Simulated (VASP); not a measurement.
OSZICAR of a VASP run on Ag:

**OSZICAR**
```
       N       E                     dE             d eps       ncg     rms           ort
SDA:   1    -0.184610343846E+02   -0.18461E+02    0.00000E+00    10   0.982E-01   0.000E+00
CGA:   2    -0.184758303848E+02   -0.14796E-01   -0.14826E-01    10   0.847E-02   0.513E-04
CGA:   3    -0.184786596832E+02   -0.28293E-02   -0.27992E-02    10   0.947E-03   0.225E-03
CGA:   4    -0.184790817242E+02   -0.42204E-03   -0.41173E-03    10   0.350E-03   0.475E-04
CGA:   5    -0.184792642102E+02   -0.18249E-03   -0.17837E-03    10   0.130E-03   0.169E-04
CGA:   6    -0.184793055588E+02   -0.41349E-04   -0.40722E-04    10   0.357E-04   0.103E-04
CGA:   7    -0.184793186385E+02   -0.13080E-04   -0.14852E-04    10   0.114E-04  -0.711E-05
SDA:   8    -0.184793207874E+02   -0.21489E-05   -0.22329E-05    10   0.278E-05   0.307E-05
CGA:   9    -0.184793216292E+02   -0.84178E-06   -0.13839E-05    10   0.106E-05  -0.599E-06
   1 F= -.18479322E+02 E0= -.18479322E+02  d E =-.839788E-13  mag=     1.0000
```

Q: Which electronic solver shows in the log?

A: It is steepest descent (the opening step of the all-band solvers) and then all-band conjugate gradients (ALGO = All or Conjugate). The INCAR had ALGO = All.

Q: How was spin treated?

A: Collinear spin (ISPIN = 2): the summary line carries one mag value, 1.00 μB in the cell.

Q: Can the final energy be trusted as converged?

A: The run converged. It stopped with EDIFF = 1E-6, NELM = 200 (r2SCAN meta-GGA, plane waves, VASP's PBE PAW potentials (set 64)). The atom is in its ground configuration, 4d¹⁰5s¹, with one unpaired electron.

The cell is a free atom in a box. The total moment is imposed (NUPDOWN = 1) and matches silver's doublet ground state.
